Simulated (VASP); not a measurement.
OSZICAR of a VASP run on C₆₂Ge:

### OSZICAR
```
...
   7 F= -.55467026E+03 E0= -.55464207E+03  d E =-.163443E+01
       N       E                     dE             d eps       ncg     rms          rms(c)
DAV:   1    -0.555488104807E+03   -0.81784E+00   -0.10800E+02   316   0.293E+01    0.230E+00
RMM:   2    -0.555651118864E+03   -0.16301E+00   -0.17274E+00   316   0.365E+00    0.265E+00
RMM:   3    -0.555619008005E+03    0.32111E-01   -0.31501E-01   327   0.132E+00    0.143E+00
RMM:   4    -0.555602051862E+03    0.16956E-01   -0.65553E-02   317   0.597E-01    0.602E-01
RMM:   5    -0.555610643037E+03   -0.85912E-02   -0.26108E-02   318   0.342E-01    0.109E+00
RMM:   6    -0.555601810300E+03    0.88327E-02   -0.76524E-03   318   0.189E-01    0.202E-01
RMM:   7    -0.555601866162E+03   -0.55862E-04   -0.25560E-03   316   0.108E-01    0.139E-01
RMM:   8    -0.555601795155E+03    0.71007E-04   -0.51393E-04   329   0.496E-02    0.281E-02
RMM:   9    -0.555601789954E+03    0.52011E-05   -0.11248E-04   317   0.226E-02    0.194E-02
RMM:  10    -0.555601788450E+03    0.15041E-05   -0.20258E-05   206   0.108E-02
   8 F= -.55560179E+03 E0= -.55557359E+03  d E =-.931527E+00
       N       E                     dE             d eps       ncg     rms          rms(c)
DAV:   1    -0.555603371424E+03   -0.15815E-02   -0.21619E-01   360   0.131E+00    0.982E-02
RMM:   2    -0.555603627518E+03   -0.25609E-03   -0.31730E-03   316   0.156E-01    0.113E-01
RMM:   3    -0.555603624935E+03    0.25835E-05   -0.60733E-04   328   0.575E-02    0.762E-02
RMM:   4    -0.555603577208E+03    0.47727E-04   -0.13425E-04   316   0.268E-02    0.219E-02
RMM:   5    -0.555603585148E+03   -0.79400E-05   -0.44650E-05   235   0.147E-02
   9 F= -.55560359E+03 E0= -.55557538E+03  d E =-.933324E+00
       N       E                     dE             d eps       ncg     rms          rms(c)
DAV:   1    -0.555842631246E+03   -0.23905E+00   -0.76831E+01   324   0.248E+01    0.204E+00
RMM:   2    -0.555953011281E+03   -0.11038E+00   -0.12920E+00   316   0.317E+00    0.210E+00
RMM:   3    -0.555941126358E+03    0.11885E-01   -0.21630E-01   327   0.115E+00    0.131E+00
RMM:   4    -0.555926107578E+03    0.15019E-01   -0.45092E-02   317   0.506E-01    0.449E-01
RMM:   5    -0.555926774444E+03   -0.66687E-03   -0.16267E-02   318   0.287E-01    0.269E-01
RMM:   6    -0.555926688560E+03    0.85884E-04   -0.32120E-03   326   0.131E-01    0.196E-01
RMM:   7    -0.555926346509E+03    0.34205E-03   -0.15861E-03   317   0.812E-02    0.481E-02
RMM:   8    -0.555926353824E+03   -0.73153E-05   -0.27094E-04   325   0.381E-02    0.215E-02
RMM:   9    -0.555926343702E+03    0.10123E-04   -0.53110E-05   248   0.160E-02    0.105E-02
RMM:  10    -0.555926344021E+03   -0.31902E-06   -0.17622E-05   194   0.948E-03
  10 F= -.55592634E+03 E0= -.55589821E+03  d E =-.322759E+00
       N       E                     dE             d eps       ncg     rms          rms(c)
DAV:   1    -0.555962650577E+03   -0.36307E-01   -0.48384E+00   336   0.623E+00    0.507E-01
RMM:   2    -0.555970119915E+03   -0.74693E-02   -0.81004E-02   316   0.788E-01    0.618E-01
RMM:   3    -0.555968797700E+03    0.13222E-02   -0.13340E-02   325   0.289E-01    0.326E-01
RMM:   4    -0.555967892154E+03    0.90555E-03   -0.31882E-03   317   0.132E-01    0.104E-01
RMM:   5    -0.555967930679E+03   -0.38525E-04   -0.10010E-03   320   0.712E-02    0.481E-02
RMM:   6    -0.555967948314E+03   -0.17635E-04   -0.16961E-04   323   0.308E-02    0.603E-02
RMM:   7    -0.555967918224E+03    0.30090E-04   -0.93868E-05   300   0.199E-02    0.795E-03
RMM:   8    -0.555967918712E+03   -0.48823E-06   -0.13101E-05   193   0.889E-03
  11 F= -.55596792E+03 E0= -.55593974E+03  d E =-.364334E+00
       N       E                     dE             d eps       ncg     rms          rms(c)
DAV:   1    -0.556023484443E+03   -0.55566E-01   -0.21056E+01   324   0.132E+01    0.910E-01
RMM:   2    -0.556050786155E+03   -0.27302E-01   -0.32646E-01   316   0.164E+00    0.898E-01
RMM:   3    -0.556051666458E+03   -0.88030E-03   -0.51135E-02   321   0.583E-01    0.648E-01
RMM:   4    -0.556047789738E+03    0.38767E-02   -0.12544E-02   317   0.262E-01    0.208E-01
RMM:   5    -0.556047954893E+03   -0.16515E-03   -0.41114E-03   320   0.145E-01    0.104E-01
RMM:   6    -0.556048016693E+03   -0.61800E-04   -0.88844E-04   331   0.648E-02    0.109E-01
RMM:   7    -0.556047913657E+03    0.10304E-03   -0.37242E-04   316   0.391E-02    0.188E-02
RMM:   8    -0.556047917630E+03   -0.39734E-05   -0.55495E-05   255   0.181E-02
  12 F= -.55604792E+03 E0= -.55601971E+03  d E =-.799989E-01
       N       E                     dE             d eps       ncg     rms          rms(c)
DAV:   1    -0.556056729145E+03   -0.88155E-02   -0.13494E+00   336   0.335E+00    0.230E-01
RMM:   2    -0.556058498563E+03   -0.17694E-02   -0.21104E-02   316   0.417E-01    0.235E-01
RMM:   3    -0.556058530192E+03   -0.31629E-04   -0.32745E-03   321   0.148E-01    0.164E-01
RMM:   4    -0.556058273639E+03    0.25655E-03   -0.82729E-04   317   0.670E-02    0.514E-02
RMM:   5    -0.556058282848E+03   -0.92090E-05   -0.26551E-04   319   0.368E-02    0.235E-02
RMM:   6    -0.556058288171E+03   -0.53228E-05   -0.52654E-05   243   0.162E-02
  13 F= -.55605829E+03 E0= -.55603009E+03  d E =-.903695E-01
       N       E                     dE             d eps       ncg     rms          rms(c)
DAV:   1    -0.556070514304E+03   -0.12231E-01   -0.39136E+00   324   0.571E+00    0.430E-01
RMM:   2    -0.556078050311E+03   -0.75360E-02   -0.59667E-02   316   0.676E-01    0.743E-01
RMM:   3    -0.556074442201E+03    0.36081E-02   -0.10148E-02   320   0.249E-01    0.229E-01
RMM:   4    -0.556073950206E+03    0.49199E-03   -0.26809E-03   317   0.121E-01    0.827E-02
RMM:   5    -0.556073979076E+03   -0.28870E-04   -0.73297E-04   328   0.592E-02    0.321E-02
RMM:   6    -0.556073996507E+03   -0.17431E-04   -0.10739E-04   313   0.243E-02    0.501E-02
RMM:   7    -0.556073980020E+03    0.16487E-04   -0.39529E-05   231   0.135E-02    0.822E-03
RMM:   8    -0.556073979572E+03    0.44831E-06   -0.84750E-06   190   0.653E-03
  14 F= -.55607398E+03 E0= -.55604577E+03  d E =-.156914E-01
       N       E                     dE             d eps       ncg     rms          rms(c)
DAV:   1    -0.556075268319E+03   -0.12883E-02   -0.20156E-01   336   0.130E+00    0.977E-02
RMM:   2    -0.556075658690E+03   -0.39037E-03   -0.30673E-03   316   0.153E-01    0.172E-01
RMM:   3    -0.556075468756E+03    0.18993E-03   -0.51452E-04   319   0.563E-02    0.523E-02
RMM:   4    -0.556075443904E+03    0.24852E-04   -0.14259E-04   316   0.278E-02    0.187E-02
RMM:   5    -0.556075445557E+03   -0.16533E-05   -0.36752E-05   221   0.134E-02
  15 F= -.55607545E+03 E0= -.55604724E+03  d E =-.171574E-01
       N       E                     dE             d eps       ncg     rms          rms(c)
DAV:   1    -0.556078631883E+03   -0.31880E-02   -0.84763E-01   336   0.264E+00    0.197E-01
RMM:   2    -0.556080171544E+03   -0.15397E-02   -0.12468E-02   316   0.309E-01    0.334E-01
RMM:   3    -0.556079482138E+03    0.68941E-03   -0.21479E-03   324   0.114E-01    0.106E-01
RMM:   4    -0.556079375956E+03    0.10618E-03   -0.61466E-04   316   0.572E-02    0.346E-02
RMM:   5    -0.556079385677E+03   -0.97212E-05   -0.14023E-04   324   0.269E-02    0.167E-02
RMM:   6    -0.556079389337E+03   -0.36602E-05   -0.22925E-05   204   0.111E-02
  16 F= -.55607939E+03 E0= -.55605118E+03  d E =-.394378E-02
       N       E                     dE             d eps       ncg     rms          rms(c)
DAV:   1    -0.556079479117E+03   -0.93440E-04   -0.17496E-02   368   0.379E-01    0.292E-02
RMM:   2    -0.556079516184E+03   -0.37067E-04   -0.24617E-04   316   0.427E-02    0.560E-02
RMM:   3    -0.556079494517E+03    0.21667E-04   -0.42925E-05   234   0.161E-02    0.143E-02
RMM:   4    -0.556079492676E+03    0.18407E-05   -0.10371E-05   184   0.765E-03
  17 F= -.55607949E+03 E0= -.55605128E+03  d E =-.404712E-02
       N       E                     dE             d eps       ncg     rms          rms(c)
DAV:   1    -0.556080014875E+03   -0.52036E-03   -0.13904E-01   336   0.107E+00    0.777E-02
RMM:   2    -0.556080246125E+03   -0.23125E-03   -0.21520E-03   316   0.131E-01    0.119E-01
RMM:   3    -0.556080171853E+03    0.74272E-04   -0.34761E-04   322   0.473E-02    0.451E-02
RMM:   4    -0.556080151619E+03    0.20233E-04   -0.10068E-04   316   0.233E-02    0.151E-02
RMM:   5    -0.556080152484E+03   -0.86418E-06   -0.22577E-05   199   0.113E-02
  18 F= -.55608015E+03 E0= -.55605194E+03  d E =-.659807E-03
       N       E                     dE             d eps       ncg     rms          rms(c)
DAV:   1    -0.556080175383E+03   -0.23764E-04   -0.37729E-03   368   0.176E-01    0.153E-02
RMM:   2    -0.556080188042E+03   -0.12658E-04   -0.59996E-05   303   0.210E-02    0.369E-02
RMM:   3    -0.556080177477E+03    0.10564E-04   -0.98312E-06   175   0.794E-03    0.620E-03
RMM:   4    -0.556080177092E+03    0.38539E-06   -0.32665E-06   173   0.409E-03
  19 F= -.55608018E+03 E0= -.55605197E+03  d E =-.684416E-03
       N       E                     dE             d eps       ncg     rms          rms(c)
DAV:   1    -0.556080330295E+03   -0.15282E-03   -0.37321E-02   336   0.549E-01    0.414E-02
RMM:   2    -0.556080403909E+03   -0.73614E-04   -0.55599E-04   316   0.648E-02    0.743E-02
RMM:   3    -0.556080368500E+03    0.35409E-04   -0.92555E-05   303   0.240E-02    0.218E-02
RMM:   4    -0.556080364073E+03    0.44276E-05   -0.26094E-05   206   0.119E-02
  20 F= -.55608036E+03 E0= -.55605215E+03  d E =-.186981E-03
```

Question: Which electronic solver shows in the log?

Answer: It is blocked Davidson (ALGO = Normal, or the opening steps of other solvers) and then RMM-DIIS (ALGO = Fast or VeryFast). The INCAR had ALGO = Fast.

Question: Can the final energy be trusted as converged?

Answer: Self-consistency was reached. It stopped with EDIFF = 1E-5, NELM = 100, NSW = 70 and EDIFFG = -0.03 after 20 ionic steps (PBE GGA, plane waves, VASP's PBE PAW potentials (set 64)).  The supercell is sampled at Γ alone, which is coarse: total energies, pressure and levels can be off, energies of defects by several tenths of an eV.

The cell is a supercell with a defect, built from C (diamond): Ge_C-vac_C. The run is not spin-polarised, so no state with unpaired spins was tried.
